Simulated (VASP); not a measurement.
The cell holds one BaS (rock salt) (100) slab, with vacuum along c, ions free to move until forces fall under 0.03 eV/Å, no reconstruction beyond this cell, dipole correction on. Ionisation potential and electron affinity count from the cell's own band edges, surface states included.

Given:

```yaml
crystal:
  lattice:
    - [4.56501, 0.00000, 0.00000]
    - [0.00000, 4.56501, 0.00000]
    - [0.00000, 0.00000, 34.52241]
  atoms:
    - { symbol: Ba, position: [0.00000, 0.50000, 0.26749] }
    - { symbol: Ba, position: [0.50000, 0.00000, 0.35894] }
    - { symbol: Ba, position: [0.00000, 0.50000, 0.45310] }
    - { symbol: Ba, position: [0.50000, 0.00000, 0.54690] }
    - { symbol: Ba, position: [0.00000, 0.50000, 0.64106] }
    - { symbol: Ba, position: [0.50000, 0.00000, 0.73251] }
    - { symbol: S, position: [0.00000, 0.50000, 0.35877] }
    - { symbol: S, position: [0.50000, 0.00000, 0.26704] }
    - { symbol: S, position: [0.00000, 0.50000, 0.54668] }
    - { symbol: S, position: [0.50000, 0.00000, 0.45332] }
    - { symbol: S, position: [0.00000, 0.50000, 0.73296] }
    - { symbol: S, position: [0.50000, 0.00000, 0.64123] }
```

These are PBE GGA, VASP's PBE PAW potentials (set 64) (plane waves; VASP) values and carry that method's errors. Run with 400 eV cut-off, 5×5×1 Γ-centred mesh, Gaussian smearing of 0.050 eV, potentials Ba_sv S.

Slab and bulk use different k-meshes, so the surface energy is good to a few per cent at best. Unless said otherwise, spin-orbit coupling is left out, though it shifts the bands of the heavy elements here.

### Question
Predict its surface energy, ionisation potential, electron affinity, band gap (on the k-mesh).

### Answer

surface energy: 0.31 J/m^2
ionisation potential: 4.20 eV
electron affinity: 2.15 eV
band gap (on the k-mesh): 2.06 eV

The cell is a thin slab with vacuum, built from BaS (rock salt): (100) face.
